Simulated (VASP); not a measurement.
Computed with PBE GGA, VASP's PBE PAW potentials (set 64) (plane waves; VASP).

A VASP calculation is set up with these files.

### INCAR
```
! general
SYSTEM   =  CdS(110) slab
PREC     =  Normal
ENCUT    =  400   ! plane-wave cut-off (eV)
LREAL    =  Auto
LASPH    =  T

! electronic loop
EDIFF    =  1E-6   ! SCF stop (eV)
NELM     =  100   ! most electronic steps
NELMIN   =  4
ALGO     =  Normal
LMAXMIX  =  4   ! l cut-off of mixed one-centre charges

! smearing
ISMEAR   =  0   ! Gaussian
SIGMA    =  0.05   ! width (eV)

! functional
GGA      =  PE

! output
LWAVE    =  F
LCHARG   =  F
LORBIT   =  11   ! lm-projected
LVHAR    =  T

! other
LDIPOL   =  T
IDIPOL   =  3
DIPOL    =  0.5 0.5 0.5
```

File KPOINTS:
```
Automatic mesh
0
Gamma
3 3 1
0 0 0
```

File POSCAR:
```
CdS(110) slab
1
    7.2835432445     0.0000000000     0.0000000000
    0.0000000000     6.8297415971     0.0000000000
    0.0000000000     0.0000000000    25.7489615710
Cd S
10 10
Direct
  0.1141544057   0.0314945475   0.3539352513
  0.8858455943   0.5314945475   0.3539352513
  0.6670123028   0.9880907911   0.4158755633
  0.3329876972   0.4880907911   0.4158755633
  0.1655106262   0.9892871260   0.5000000000
  0.8344893738   0.4892871260   0.5000000000
  0.6670123028   0.9880907911   0.5841244367
  0.3329876972   0.4880907911   0.5841244367
  0.1141544057   0.0314945475   0.6460647487
  0.8858455943   0.5314945475   0.6460647487
  0.1828871718   0.3760878932   0.3317434997
  0.8171128282   0.8760878932   0.3317434997
  0.6692178576   0.3680159836   0.4180520535
  0.3307821424   0.8680159836   0.4180520535
  0.1707082666   0.3683344432   0.5000000000
  0.8292917334   0.8683344432   0.5000000000
  0.6692178576   0.3680159836   0.5819479465
  0.3307821424   0.8680159836   0.5819479465
  0.1828871718   0.3760878932   0.6682565003
  0.8171128282   0.8760878932   0.6682565003
```

POTCAR, in this order: Cd S (PBE.64 set). Program: vasp_std. Read from the step before: WAVECAR.

**Question.** What will the output report for the number of irreducible k-points (NKPTS), largest plane-wave count, number of space-group operations, FFT grid (NGX, NGY, NGZ)?

**Answer.** 
The number of irreducible k-points (NKPTS) comes out as 4 and the largest plane-wave count is 23274. The number of space-group operations comes out as 4 and the FFT grid (NGX, NGY, NGZ) is 36 × 36 × 126.

The cell is a thin slab with vacuum, built from CdS (wurtzite): (110) face.
